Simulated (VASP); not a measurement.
These are HSE06 screened hybrid, VASP's PBE PAW potentials (set 64) (plane waves; VASP) values and carry that method's errors.

VASP ran on this input.

File KPOINTS:
```
Automatic mesh
0
Gamma
1 1 1
0 0 0
```

**INCAR**
```
! general
SYSTEM   = Hf32HO63
PREC     = Normal
ENCUT    = 400
LREAL    = Auto
LASPH    = .True.
ISYM     = 0

! electronic loop
EDIFF    = 1E-5
NELM     = 50
NELMIN   = 4
ALGO     = Normal
LMAXMIX  = 6

! smearing
ISMEAR   = 0
SIGMA    = 0.05

! functional
GGA      = PE
LHFCALC  = .True.
AEXX     = 0.25
HFSCREEN = 0.2
PRECFOCK = Fast

! spin
ISPIN    = 2
NUPDOWN  = 1

! ions
ISIF     = 0

! output
LWAVE    = .False.
LCHARG   = .False.
LORBIT   = 10
```

### POSCAR
```
Hf32HO63
1
   10.2706259119     0.0000000000    -0.0142666458
    0.0000000000    10.3806340933     0.0000000000
   -1.7810476471     0.0000000000    10.4743597834
Hf O H
32 63 1
Direct
  0.1384479539   0.2279278550   0.3534744656
  0.3615018269   0.2701518730   0.1444091453
  0.3656021613   0.4731123210   0.3930706878
  0.1377369324   0.0216507704   0.1032926755
  0.1381613460   0.2293582036   0.8529567964
  0.3611290777   0.2728094676   0.6461103754
  0.3607431083   0.4779006389   0.8960456443
  0.1374623743   0.0221558014   0.6037905027
  0.1346039119   0.7324477816   0.3544534456
  0.3615048016   0.7717782237   0.1471404480
  0.3633707768   0.9779458187   0.3963876841
  0.1370246140   0.5221568496   0.1055867017
  0.1360578022   0.7279508429   0.8537972048
  0.3594332890   0.7715773393   0.6486340675
  0.3598589878   0.9782873089   0.8957768815
  0.1383763190   0.5251982618   0.6023774387
  0.6405210370   0.2276753411   0.3536063219
  0.8614558621   0.2713587667   0.1464704579
  0.8631560646   0.4782702414   0.3973098776
  0.6373161850   0.0212419569   0.1025814658
  0.6375078183   0.2284773789   0.8532563581
  0.8616519641   0.2728620770   0.6462736475
  0.8613034851   0.4782855463   0.8964194199
  0.6373856475   0.0219531367   0.6040900018
  0.6390224927   0.7287094466   0.3535686257
  0.8602509147   0.7716104623   0.1451740426
  0.8605192542   0.9789580112   0.3970977843
  0.6378647248   0.5213631124   0.1035234115
  0.6367175834   0.7281579847   0.8531006502
  0.8612842803   0.7716015359   0.6477436785
  0.8609315337   0.9792196208   0.8965262490
  0.6387348567   0.5225304263   0.6038425677
  0.2259974152   0.3732425943   0.4881205915
  0.2753424694   0.1282888502   0.0096516255
  0.2760614681   0.1213398538   0.2600791263
  0.2253465262   0.3777990890   0.2382341826
  0.0340573749   0.1657032572   0.1732278258
  0.4674158613   0.3323402512   0.3252902184
  0.4660329330   0.4147377121   0.0765789121
  0.0344698474   0.0827586286   0.4224151232
  0.2237188397   0.3709462007   0.9893987995
  0.2747167787   0.1295218387   0.5101895772
  0.2753885134   0.1214812282   0.7599229016
  0.2242735899   0.3789685930   0.7397780148
  0.0340300455   0.1664017579   0.6719450756
  0.4660409369   0.3351905483   0.8265306292
  0.4666005595   0.4159041571   0.5759775787
  0.0337035273   0.0847109922   0.9226277334
  0.2292422591   0.8688261913   0.4890512936
  0.2750606160   0.6277575648   0.0125733397
  0.2750447219   0.6221675722   0.2684213368
  0.2242111779   0.8795259549   0.2394842577
  0.0330469963   0.6667576122   0.1725434033
  0.4672421070   0.8352889715   0.3259689777
  0.4652091569   0.9144642600   0.0759696398
  0.0415990511   0.5796486211   0.4205904990
  0.2231678360   0.8708864550   0.9901171371
  0.2766932246   0.6212007710   0.7589598665
  0.2210281728   0.8793549638   0.7404025302
  0.0291839578   0.6630146415   0.6775005223
  0.4635002202   0.8342472183   0.8262197682
  0.4657068358   0.9169451924   0.5779162613
  0.0334981425   0.5839632979   0.9250271770
  0.7240441127   0.3711704730   0.4887691848
  0.7749702576   0.1289291105   0.0103006105
  0.7761609881   0.1208483964   0.2601518536
  0.7248808799   0.3789407894   0.2399260153
  0.5344400966   0.1649358704   0.1725661536
  0.9659146156   0.3332558424   0.3277742024
  0.9656865336   0.4153802995   0.0775651335
  0.5350936844   0.0849901965   0.4232779536
  0.7241418593   0.3712498360   0.9896310219
  0.7767807809   0.1289963736   0.5103948752
  0.7753774692   0.1216716759   0.7603219854
  0.7238458552   0.3790971925   0.7394377378
  0.5336328818   0.1668204370   0.6728802719
  0.9653716620   0.3343901699   0.8269870997
  0.9648625210   0.4184299051   0.5781559993
  0.5331814460   0.0840395046   0.9223370452
  0.7236652126   0.8717840829   0.4899371568
  0.7748126820   0.6287791716   0.0103445962
  0.7766376507   0.6212265722   0.2607564025
  0.7234818286   0.8788738827   0.2394457894
  0.5334471303   0.6642895184   0.1740910194
  0.9637434742   0.8340394259   0.3268572176
  0.9646725601   0.9167151853   0.0776948524
  0.5332107222   0.5856385715   0.4236373402
  0.7230517269   0.8708972519   0.9893304991
  0.7764594231   0.6293486456   0.5096928163
  0.7738589335   0.6212784511   0.7612415863
  0.7231928064   0.8791574569   0.7402740381
  0.5317797122   0.6642765384   0.6727780753
  0.9648597870   0.8346700530   0.8284875184
  0.9662368562   0.9146180076   0.5768185033
  0.5328731679   0.5849684601   0.9236917597
  0.2825455324   0.6228564089   0.5120770347
```

POTCAR, in this order: Hf O H (PBE.64 set). Program: vasp_gam. Read from the step before: WAVECAR. The INCAR's line for the spin-polarised start is left out here.

What VASP printed:

File OSZICAR:
```
       N       E                     dE             d eps       ncg     rms          rms(c)
DAV:   1    -0.116229039728E+04   -0.11623E+04   -0.41724E+01  1320   0.115E+01    0.270E+01
DAV:   2    -0.116224358612E+04    0.46811E-01   -0.17018E+00  1608   0.211E+00    0.216E+01
DAV:   3    -0.116212199541E+04    0.12159E+00   -0.44922E-01  1376   0.960E-01    0.143E+01
DAV:   4    -0.116209808589E+04    0.23910E-01   -0.46325E-02  1392   0.375E-01    0.891E+00
DAV:   5    -0.116208924920E+04    0.88367E-02   -0.12990E-02  1424   0.226E-01    0.545E+00
DAV:   6    -0.116208755324E+04    0.16960E-02   -0.32018E-03  1376   0.110E-01    0.334E+00
DAV:   7    -0.116208719328E+04    0.35996E-03   -0.79210E-04  1536   0.501E-02    0.206E+00
DAV:   8    -0.116208720152E+04   -0.82429E-05   -0.26673E-04  1456   0.315E-02    0.127E+00
DAV:   9    -0.116208725794E+04   -0.56420E-04   -0.43757E-05  1240   0.133E-02    0.771E-01
DAV:  10    -0.116208730420E+04   -0.46257E-04   -0.16220E-05   848   0.910E-03    0.466E-01
DAV:  11    -0.116208733638E+04   -0.32183E-04   -0.74366E-06   752   0.534E-03    0.284E-01
DAV:  12    -0.116208735663E+04   -0.20246E-04   -0.22983E-06   728   0.300E-03    0.173E-01
DAV:  13    -0.116208736909E+04   -0.12468E-04   -0.12589E-06   728   0.229E-03    0.106E-01
DAV:  14    -0.116208737666E+04   -0.75628E-05   -0.53366E-07   704   0.137E-03
   1 F= -.11620874E+04 E0= -.11620874E+04  d E =-.807938E-19  mag=     1.0000
```

OUTCAR:
```
------------------------ aborting loop because EDIFF is reached ----------------------------------------
  volume of cell :     1116.47
      direct lattice vectors                 reciprocal lattice vectors
    10.270625912  0.000000000 -0.014266646     0.097388052  0.000000000  0.016559748
     0.000000000 10.380634093  0.000000000     0.000000000  0.096333229  0.000000000
    -1.781047647  0.000000000 10.474359783     0.000132648  0.000000000  0.095493784
 POSITION                                       TOTAL-FORCE (eV/Angst)
 -----------------------------------------------------------------------------------
      0.79239      2.36604      3.70044        -0.187674     -0.018080     -0.099332
      3.45565      2.80435      1.50744         0.197723      0.026973      0.104276
      3.05489      4.91121      4.11195         0.194220     -0.098235      0.070772
      1.23068      0.22475      1.07996        -0.206266      0.023915     -0.087488
     -0.10015      2.38088      8.93221        -0.192949     -0.003519     -0.121966
      2.55827      2.83194      6.76244         0.181951      0.032324      0.095241
      2.10916      4.96091      9.38036         0.192413     -0.028097      0.062877
      0.33644      0.22999      6.32236        -0.175048      0.039847     -0.091343
      0.75117      7.60327      3.71075        -0.272412     -0.022582     -0.055704
      3.45082      8.01155      1.53604         0.179843      0.038387      0.101226
      3.02606     10.15170      4.14672         0.178861     -0.074563      0.144478
      1.21927      5.42032      1.10400        -0.210963      0.027273     -0.105841
     -0.12325      7.55659      8.94104        -0.217882     -0.024618     -0.149785
      2.53636      8.00946      6.78890         0.054994      0.002278      0.124453
      2.10056     10.15524      9.37756         0.188141     -0.042315      0.076365
      0.34835      5.45189      6.30754        -0.158862      0.167664     -0.065236
      5.94876      2.36341      3.69466        -0.216956     -0.016427     -0.111854
      8.58682      2.81688      1.52189         0.217798      0.021324      0.106308
      8.15753      4.96475      4.14925         0.231309     -0.047840      0.093041
      6.36293      0.22050      1.06538        -0.212708      0.028352     -0.096192
      5.02791      2.37174      8.92822        -0.201013     -0.025703     -0.092880
      7.69866      2.83248      6.75701         0.208025      0.048852      0.103178
      7.24956      4.96491      9.37713         0.211597     -0.020705      0.109762
      5.47044      0.22789      6.31836        -0.234529      0.022187     -0.107265
      5.93344      7.56447      3.69429        -0.198210     -0.025889     -0.102002
      8.57675      8.00981      1.50833         0.197287      0.019154      0.109035
      8.13082     10.16220      4.14707         0.194029     -0.040911      0.095045
      6.36689      5.41208      1.07524        -0.174751      0.047215     -0.099801
      5.02008      7.55874      8.92660        -0.219026     -0.026123     -0.078856
      7.69227      8.00971      6.77241         0.273871     -0.004329      0.123872
      7.24555     10.16492      9.37826         0.195836     -0.030800      0.108113
      5.48473      5.42420      6.31575        -0.247473      0.012882     -0.100351
      1.45177      3.87449      5.10953         0.156323     -0.039853     -0.023545
      2.81075      1.33172      0.09717        -0.120324      0.020901      0.000253
      2.37211      1.25958      2.72022        -0.132216     -0.006403     -0.007026
      1.89014      3.92179      2.49214         0.141500      0.013814     -0.010482
      0.04126      1.72010      1.81396         0.042364      0.031829      0.067546
      4.22130      3.44990      3.40054        -0.042152      0.017544     -0.065535
      4.65006      4.30524      0.79547        -0.062695      0.008249     -0.072175
     -0.39831      0.85909      4.42404         0.043310     -0.019417      0.080216
      0.53557      3.85066     10.36013         0.149906     -0.034073     -0.007219
      1.91284      1.34452      5.33999        -0.140728      0.020176     -0.009081
      1.47495      1.26105      7.95578        -0.137098     -0.016181      0.006524
      0.98585      3.93393      7.74550         0.178539     -0.038052      0.061177
     -0.84726      1.72736      7.03771         0.041242      0.001855      0.081768
      3.31444      3.47949      8.65073        -0.051410     -0.015901     -0.066617
      3.76644      4.31735      6.02634        -0.026730     -0.003993     -0.091521
     -1.29709      0.87935      9.66345         0.043879     -0.019132      0.071495
      1.48344      9.01897      5.11923         0.144493      0.058167     -0.075529
      2.80265      6.51652      0.12777        -0.128357      0.031855      0.014740
      2.34681      6.45849      2.80762        -0.121229     -0.037532     -0.011369
      1.87626      9.13004      2.50525         0.134043      0.010331     -0.009466
      0.03211      6.92137      1.80681         0.056362      0.006993      0.053804
      4.21830      8.67083      3.40765        -0.052682     -0.021881     -0.073762
      4.64268      9.49272      0.78910        -0.055350      0.024393     -0.063572
     -0.32184      6.01712      4.40482         0.006507      0.020934      0.028603
      0.52863      9.04035     10.36766         0.155896     -0.015229     -0.005419
      1.49007      6.44846      7.94567        -0.102383     -0.054704      0.080116
      0.95141      9.12826      7.75209         0.153270      0.041869      0.015183
     -0.90692      6.88251      7.09597        -0.076654      0.116151      0.164974
      3.28890      8.66002      8.64751        -0.043259      0.008917     -0.053972
      3.75380      9.51847      6.04666        -0.001190      0.058845     -0.113418
     -1.30347      6.06191      9.68859         0.049542     -0.008450      0.074517
      6.56587      3.85298      5.10921         0.149349      0.000740      0.016813
      7.94108      1.33837      0.09684        -0.136440     -0.000894     -0.004351
      7.50832      1.25448      2.71385        -0.144630     -0.001444      0.014474
      7.01766      3.93365      2.50273         0.131645     -0.001834     -0.002543
      5.18169      1.71214      1.79990         0.054566      0.002512      0.066614
      9.33677      3.45941      3.41944        -0.055648     -0.019368     -0.072281
      9.78006      4.31191      0.79867        -0.062077      0.021241     -0.066537
      4.74187      0.88225      4.42593         0.049387     -0.016589      0.063011
      5.67481      3.85381     10.35542         0.127252     -0.012760     -0.005276
      7.06899      1.33906      5.33498        -0.140125      0.013008     -0.011742
      6.60944      1.26303      7.95282        -0.135715     -0.006742      0.001228
      6.11738      3.93527      7.73481         0.148795      0.022284     -0.010493
      4.28231      1.73170      7.04038         0.053932      0.000262      0.075677
      8.44207      3.47118      8.64839        -0.040589     -0.023382     -0.079883
      8.88002      4.34357      6.04205        -0.153805     -0.052618     -0.129484
      3.83338      0.87238      9.65328         0.040741     -0.017150      0.077045
      6.55989      9.04967      5.12145         0.135155     -0.018893     -0.008299
      7.93939      6.52713      0.09730        -0.142572      0.000306     -0.004090
      7.51214      6.44873      2.72018        -0.148647     -0.003812      0.006955
      7.00415      9.12327      2.49772         0.130595      0.001924     -0.003985
      5.16877      6.89575      1.81588         0.046839      0.036100      0.073464
      9.31610      8.65786      3.40987        -0.026752     -0.013892     -0.059487
      9.76941      9.51608      0.80004        -0.053351      0.014734     -0.084842
      4.72189      6.07930      4.42972         0.082873     -0.038010      0.070054
      5.66415      9.04047     10.35229         0.144385     -0.001318     -0.000799
      7.06694      6.53304      5.32763        -0.165718      0.003730      0.022710
      6.59221      6.44926      7.96248        -0.135173     -0.001538     -0.029077
      6.10918      9.12621      7.74358         0.145971      0.006138     -0.003631
      4.26346      6.89561      7.03933         0.113575      0.008101      0.081680
      8.43414      8.66440      8.66411        -0.048146     -0.018700     -0.077443
      8.89652      9.49431      6.02802        -0.053844      0.051390     -0.072649
      3.82780      6.07234      9.66748         0.057162     -0.025641      0.076434
      1.98989      6.46564      5.35965         0.057115     -0.077800     -0.022623
 -----------------------------------------------------------------------------------
    total drift:                                0.141589      0.010238     -0.076063
  FREE ENERGIE OF THE ION-ELECTRON SYSTEM (eV)
  ---------------------------------------------------
  free  energy   TOTEN  =     -1162.0873766571 eV

...
```
(Selected blocks of OUTCAR.)

The supercell is sampled at Γ alone, which is coarse: total energies, pressure and levels can be off, energies of defects by several tenths of an eV. The run has a spin-polarised start.

The cell is a neutral supercell of monoclinic HfO2 (P2_1/c) in which one hydrogen takes the place of an oxygen. The cell's shape comes from a PBE relaxation.
